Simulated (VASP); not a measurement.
# MgTi3O4 (Pm-3m) in VASP: a series of runs

One crystal, MgTi3O4, is run at these levels: PBE; tasks: relaxation of cell and atoms.

All numbers are computed with VASP 6.6.1; they aren't measurements. Logs are shortened: lines on timing, memory, paths and dates and some standing lists are left out, and cuts for length are marked.

### 1 The structure

Symmetry: Pm-3m, No. 221, cubic system. The conventional cell has a = 4.374 Å, b = 4.374 Å, c = 4.374 Å, α = 90.00°, β = 90.00°, γ = 90.00°. Mg (site symmetry m-3m) has 6 O at 2.19 Å as nearest neighbours. Ti (site symmetry 4/mmm) is surrounded by 6 O at 2.19 Å. Around O (site symmetry 4/mmm) lie 2 Mg at 2.19 Å and 4 Ti at 2.19 Å. O (site symmetry m-3m) is surrounded by 6 Ti at 2.19 Å.

The cell was built by a generator and needn't be a form met in nature.

### 2 Relaxation of cell and atoms, PBE

File INCAR:

```
PREC = Normal
ENCUT = 520
EDIFF = 1E-4
ISMEAR = 0
SIGMA = 0.15
LREAL = F
LASPH = T
NELM = 60
ALGO = Fast
ISIF = 3
LWAVE = F
LCHARG = F
GGA = PE
IBRION = 2
NSW = 24
EDIFFG = -0.08
```

File KPOINTS:

```
regular mesh
0
Gamma
  3 3 3
```

File POSCAR:

```
MgTi3O4
1.0
    4.3738503800      0.0000000000      0.0000000000
    0.0000000000      4.3738503800      0.0000000000
    0.0000000000      0.0000000000      4.3738503800
Mg Ti O
1 3 4
Direct
    0.0000000000      0.0000000000      0.0000000000
    0.0000000000      0.5000000000      0.5000000000
    0.5000000000      0.0000000000      0.5000000000
    0.5000000000      0.5000000000      0.0000000000
    0.5000000000      0.0000000000      0.0000000000
    0.0000000000      0.5000000000      0.0000000000
    0.0000000000      0.0000000000      0.5000000000
    0.5000000000      0.5000000000      0.5000000000
```

Potentials or basis: VASP PAW PBE potentials, release 64 (Mg, Ti_sv, O).

On the command line:

```bash
> cat potpaw_PBE.64/Mg/POTCAR potpaw_PBE.64/Ti_sv/POTCAR potpaw_PBE.64/O/POTCAR > POTCAR
> mpirun -np 1 vasp_std > vasp.out
```

OUTCAR:

```text
PREC = Normal
   ENCUT = 520
   EDIFF = 1E-4
   ISMEAR = 0
   LREAL = F
   LASPH = T
   NELM = 60
   ISIF = 3
   GGA = PE
   IBRION = 2
   NSW = 24
   EDIFFG = -0.08

 ion  position               nearest neighbor table
   1  0.000  0.000  0.000-   5 2.19   6 2.19   7 2.19   7 2.19   6 2.19   5 2.19   2 3.09   3 3.09
                             2 3.09   2 3.09   4 3.09   3 3.09   2 3.09   3 3.09   4 3.09   4 3.09
   2  0.000  0.500  0.500-   6 2.19   7 2.19   8 2.19   6 2.19   7 2.19   8 2.19   1 3.09   1 3.09
                             1 3.09   1 3.09
   3  0.500  0.000  0.500-   5 2.19   7 2.19   8 2.19   5 2.19   8 2.19   7 2.19   1 3.09   1 3.09
                             1 3.09   1 3.09
   4  0.500  0.500  0.000-   5 2.19   6 2.19   8 2.19   8 2.19   5 2.19   6 2.19   1 3.09   1 3.09
                             1 3.09   1 3.09
   5  0.500  0.000  0.000-   1 2.19   3 2.19   4 2.19   3 2.19   4 2.19   1 2.19
   6  0.000  0.500  0.000-   1 2.19   2 2.19   4 2.19   2 2.19   1 2.19   4 2.19
   7  0.000  0.000  0.500-   1 2.19   2 2.19   3 2.19   1 2.19   2 2.19   3 2.19
   8  0.500  0.500  0.500-   2 2.19   3 2.19   4 2.19   4 2.19   3 2.19   2 2.19

  LATTYP: Found a simple cubic cell.
 ALAT       =     4.3738503800

  Lattice vectors:

 A1 = (   4.3738503800,   0.0000000000,   0.0000000000)
 A2 = (   0.0000000000,   4.3738503800,   0.0000000000)
 A3 = (   0.0000000000,   0.0000000000,   4.3738503800)

Analysis of symmetry for initial positions (statically):
=====================================================================
 Subroutine PRICEL returns:
 Original cell was already a primitive cell.

 Routine SETGRP: Setting up the symmetry group for a
 simple cubic supercell.

 Subroutine GETGRP returns: Found 48 space group operations
 (whereof 48 operations were pure point group operations)
 out of a pool of 48 trial point group operations.

The static configuration has the point symmetry O_h .

Analysis of symmetry for dynamics (positions and initial velocities):
=====================================================================
 Subroutine PRICEL returns:
 Original cell was already a primitive cell.

 Routine SETGRP: Setting up the symmetry group for a
 simple cubic supercell.

 Subroutine GETGRP returns: Found 48 space group operations
 (whereof 48 operations were pure point group operations)
 out of a pool of 48 trial point group operations.

The dynamic configuration has the point symmetry O_h .

 Subroutine INISYM returns: Found 48 space group operations
 (whereof 48 operations are pure point group operations),
 and found     1 'primitive' translations

----------------------------------------------------------------------------------------

                                     Primitive cell

  volume of cell :      83.6742

  direct lattice vectors                    reciprocal lattice vectors
     4.373850380  0.000000000  0.000000000     0.228631506  0.000000000  0.000000000
     0.000000000  4.373850380  0.000000000     0.000000000  0.228631506  0.000000000
     0.000000000  0.000000000  4.373850380     0.000000000  0.000000000  0.228631506

  length of vectors
     4.373850380  4.373850380  4.373850380     0.228631506  0.228631506  0.228631506

  position of ions in fractional coordinates (direct lattice)
     0.000000000  0.000000000  0.000000000
     0.000000000  0.500000000  0.500000000
     0.500000000  0.000000000  0.500000000
     0.500000000  0.500000000  0.000000000
     0.500000000  0.000000000  0.000000000
     0.000000000  0.500000000  0.000000000
     0.000000000  0.000000000  0.500000000
     0.500000000  0.500000000  0.500000000

  ion indices of the primitive-cell ions
   primitive index   ion index
                 1           1
                 2           2
                 3           3
                 4           4
                 5           5
                 6           6
                 7           7
                 8           8

----------------------------------------------------------------------------------------

 KPOINTS: regular mesh

Automatic generation of k-mesh.
 Grid dimensions read from file:
 generate k-points for:    3    3    3

 Generating k-lattice:

  Cartesian coordinates                     Fractional coordinates (reciprocal lattice)
     0.076210502  0.000000000  0.000000000     0.333333333  0.000000000  0.000000000
     0.000000000  0.076210502  0.000000000     0.000000000  0.333333333  0.000000000
     0.000000000  0.000000000  0.076210502     0.000000000  0.000000000  0.333333333

  Length of vectors
     0.076210502  0.076210502  0.076210502

  Shift w.r.t. Gamma in fractional coordinates (k-lattice)
     0.000000000  0.000000000  0.000000000

 Subroutine IBZKPT returns following result:
 ===========================================

 Found      4 irreducible k-points:

 Following reciprocal coordinates:
            Coordinates               Weight
  0.000000  0.000000  0.000000      1.000000
  0.333333  0.000000  0.000000      6.000000
  0.333333  0.333333  0.000000     12.000000
  0.333333  0.333333  0.333333      8.000000
   k-points           NKPTS =      4   k-points in BZ     NKDIM =      4   number of bands    NBANDS=     37
   number of dos      NEDOS =    301   number of ions     NIONS =      8
   total plane-waves  NPLWV =  13824
   dimension x,y,z NGX =    24 NGY =   24 NGZ =   24
   dimension x,y,z NGXF=    48 NGYF=   48 NGZF=   48
   ions per type =               1   3   4
   NGX,Y,Z   is equivalent  to a cutoff of   9.12,  9.12,  9.12 a.u.
   NGXF,Y,Z  is equivalent  to a cutoff of  18.24, 18.24, 18.24 a.u.
 SYSTEM =  unknown system
   PREC   = normal    normal or accurate (medium, high low for compatibility)
   ISTART =      0    job   : 0-new  1-cont  2-samecut
   ICHARG =      2    charge: 1-file 2-atom 10-const
   ISPIN  =      1    spin polarized calculation?
   LNONCOLLINEAR =      F non collinear calculations
   LSORBIT =      F    spin-orbit coupling
   LASPH  =      T    aspherical Exc in radial PAW
   ENCUT  =  520.0 eV  38.22 Ry    6.18 a.u.   8.13  8.13  8.13*2*pi/ulx,y,z
   NELM   =     60;   NELMIN=  2; NELMDL= -5     # of ELM steps
   EDIFF  = 0.1E-03   stopping-criterion for ELM
   LREAL  =      F    real-space projection
   EDIFFG = -.8E-01   stopping-criterion for IOM
   NSW    =     24    number of steps for IOM
   IBRION =      2    ionic relax: 0-MD 1-quasi-New 2-CG
   NFREE  =      1    steps in history (QN), initial steepest desc. (CG)
   ISIF   =      3    stress and relaxation
   ISYM   =      2    0-nonsym 1-usesym 2-fastsym
   POTIM  = 0.5000    time-step for ionic-motion
   TEBEG  =    0.0;   TEEND  =   0.0 temperature during run
   PSTRESS=    0.0 pullay stress
   NELECT =      62.0000    total number of electrons
   NUPDOWN=      -1.0000    fix difference up-down
   EMIN   =  10.00;   EMAX   =-10.00  energy-range for DOS
   EFERMI =   0.00;   METHOD = LEGACY
   ISMEAR =     0;   SIGMA  =   0.15  broadening in eV -4-tet -1-fermi 0-gaus
   EFERMI_NEDOS =   21; number of points for ismear=-14 and -15
   IALGO  =     68    algorithm
   IMIX   =      4    mixing-type and parameters
     AMIX     =   0.40;   BMIX     =  1.00
     AMIX_MAG =   1.60;   BMIX_MAG =  1.00
  volume/ion in A,a.u.               =      10.46        70.58
  Fermi-wavevector in a.u.,A,eV,Ry     =   1.481408  2.799456 29.858949  2.194571
  Thomas-Fermi vector in A             =   2.595322
   LORBIT       =      0    0 simple, 1 ext, 2 COOP (PROOUT), +10 PAW based schemes
   GGA     = PE    functional components
   LHFCALC =     F    Hartree Fock is set to
   AEXX    =    0.0000 exact exchange contribution
   IVDW    =     0    specifies the selected vdW correction
   LEPSILON=     F    determine dielectric tensor
   LRPA    =     F    only Hartree local field effects (RPA)
 conjugate gradient relaxation of ions
 non-spin polarized calculation
 RMM-DIIS sequential band-by-band and
 Gauss-broadening in eV      SIGMA  =   0.15
  energy-cutoff  :      520.00
  volume of cell :       83.67
 maximum number of plane-waves:      2301
   NGX = 17   NGY = 17   NGZ = 17

--------------------------------------- Ionic step        1  -------------------------------------------

 number of electron      62.0000024 magnetization

 Free energy of the ion-electron system (eV)
  ---------------------------------------------------
  ext. energy  EPLUGINS =         0.00000000
  ---------------------------------------------------
  free energy    TOTEN  =       -62.86724703 eV

  energy without entropy =      -62.74754728  energy(sigma->0) =      -62.80739715

------------------------ aborting loop because EDIFF is reached ----------------------------------------

  FORCE on cell =-STRESS in cart. coord.  units (eV):
  Direction    XX          YY          ZZ          XY          YZ          ZX
  --------------------------------------------------------------------------------------
  -------------------------------------------------------------------------------------
  Total       -4.5968716     -4.5968716     -4.5968716      0.0000000     -0.0000000     -0.0000000
  in kB      -88.0199639    -88.0199639    -88.0199639      0.0000000     -0.0000000     -0.0000000
  external PRESSURE =     -88.0199639 kB  Pullay stress =       0.0000000 kB

 VOLUME and BASIS-vectors are now :
 -----------------------------------------------------------------------------
  energy-cutoff  :      520.00
  volume of cell :       83.67
      direct lattice vectors                 reciprocal lattice vectors
     4.373850380  0.000000000  0.000000000     0.228631506  0.000000000  0.000000000
     0.000000000  4.373850380  0.000000000     0.000000000  0.228631506  0.000000000
     0.000000000  0.000000000  4.373850380     0.000000000  0.000000000  0.228631506
[... 43 lines left out ...]
 POSITION                                       TOTAL-FORCE (eV/Angst)
 -----------------------------------------------------------------------------------
      0.00000      0.00000      0.00000        -0.000000      0.000000      0.000000
      0.00000      2.12630      2.12630         0.000000     -0.000000      0.000000
      2.12630      0.00000      2.12630         0.000000     -0.000000      0.000000
      2.12630      2.12630      0.00000        -0.000000      0.000000      0.000000
      2.12630      0.00000     -0.00000        -0.000000      0.000000      0.000000
      0.00000      2.12630      0.00000        -0.000000      0.000000      0.000000
      0.00000     -0.00000      2.12630         0.000000     -0.000000      0.000000
      2.12630      2.12630      2.12630        -0.000000      0.000000      0.000000
 -----------------------------------------------------------------------------------
    total drift:                                0.000000     -0.000000     -0.000000

  FREE ENERGIE OF THE ION-ELECTRON SYSTEM (eV)
  ---------------------------------------------------
  free  energy   TOTEN  =       -62.9397412226 eV

  energy  without entropy=      -62.8251477401  energy(sigma->0) =      -62.88244448

--------------------------------------- Ionic step        3  -------------------------------------------

 number of electron      62.0000075 magnetization

 Free energy of the ion-electron system (eV)
  ---------------------------------------------------
  ext. energy  EPLUGINS =         0.00000000
  ---------------------------------------------------
  free energy    TOTEN  =       -62.98728022 eV

  energy without entropy =      -62.86776317  energy(sigma->0) =      -62.92752169

 E-fermi :  10.6815     XC(G=0): -12.2325

 val. band max:       10.6284234831   @ k =   0.3333   0.3333   0.3333
 cond. band min:      10.6888672066   @ k =   0.0000   0.0000   0.0000
 fundamental gap:      0.0604437235
 Fermi energy:        10.6814843706

 k-point     1 :       0.0000    0.0000    0.0000
  band No.  band energies     occupation
      1     -47.2871      2.00000
      2     -47.2026      2.00000
      3     -47.2026      2.00000
      4     -23.7671      2.00000
      5     -23.7671      2.00000
      6     -23.7671      2.00000
[... 171 lines left out ...]
 POSITION                                       TOTAL-FORCE (eV/Angst)
 -----------------------------------------------------------------------------------
      0.00000      0.00000      0.00000        -0.000000      0.000000      0.000000
      0.00000      2.14941      2.14941         0.000000     -0.000000      0.000000
      2.14941      0.00000      2.14941         0.000000     -0.000000      0.000000
      2.14941      2.14941      0.00000        -0.000000      0.000000      0.000000
      2.14941      0.00000     -0.00000        -0.000000      0.000000      0.000000
      0.00000      2.14941      0.00000        -0.000000      0.000000      0.000000
      0.00000     -0.00000      2.14941         0.000000     -0.000000      0.000000
      2.14941      2.14941      2.14941        -0.000000      0.000000      0.000000
 -----------------------------------------------------------------------------------
    total drift:                                0.000000     -0.000000     -0.000000

  FREE ENERGIE OF THE ION-ELECTRON SYSTEM (eV)
  ---------------------------------------------------
  free  energy   TOTEN  =       -62.9872802211 eV

  energy  without entropy=      -62.8677631686  energy(sigma->0) =      -62.92752169

 reached required accuracy - stopping structural energy minimisation
```

It took 27 s on 1 thread of Intel Xeon Platinum 8488C (Sapphire Rapids), shared host; peak memory 0.14 GiB.

Results:

```
Free energy                            : -62.9873 eV
Relaxed volume                         : 9.93 Å³/atom
Relaxed cell                           : a = 4.299 Å, b = 4.299 Å, c = 4.299 Å, α = 90.00°, β = 90.00°, γ = 90.00°
Space group after relaxing (to 0.05 Å) : Pm-3m (No. 221)
Energy gained by relaxing              : 15.0 meV/atom
Ionic steps                            : 3
Pressure after relaxing                : 0.0 GPa
Band gap on the k mesh                 : none (metal or under the smearing width)
```

The path:
| step | energy change (eV) | largest force (eV/Å) | pressure (GPa) | volume (Å³) |
| --- | --- | --- | --- | --- |
| 1 | 0.0000 | 0.0000 | -8.80 | 83.67 |
| 2 | -0.0725 | 0.0000 | 6.25 | 76.91 |
| 3 | -0.1200 | 0.0000 | -0.02 | 79.44 |

Final structure:
```yaml
crystal:
  lattice:
    - [4.29883, 0.00000, 0.00000]
    - [0.00000, 4.29883, 0.00000]
    - [0.00000, 0.00000, 4.29883]
  atoms:
    - { symbol: Mg, position: [0.00000, 0.00000, 0.00000] }
    - { symbol: Ti, position: [0.00000, 0.50000, 0.50000] }
    - { symbol: Ti, position: [0.50000, 0.00000, 0.50000] }
    - { symbol: Ti, position: [0.50000, 0.50000, 0.00000] }
    - { symbol: O, position: [0.50000, 0.00000, 0.00000] }
    - { symbol: O, position: [0.00000, 0.50000, 0.00000] }
    - { symbol: O, position: [0.00000, 0.00000, 0.50000] }
    - { symbol: O, position: [0.50000, 0.50000, 0.50000] }
```

Caveat: the k mesh is coarse (spacing up to 0.48 Å⁻¹), so the values aren't converged; semilocal functionals often make such compounds metallic where correlation or magnetic order opens a gap, which also shifts bond lengths; the relaxation stopped at a loose force limit of 0.08 eV/Å, so its end isn't a converged minimum.

(Part 1 of 3 ends here.)
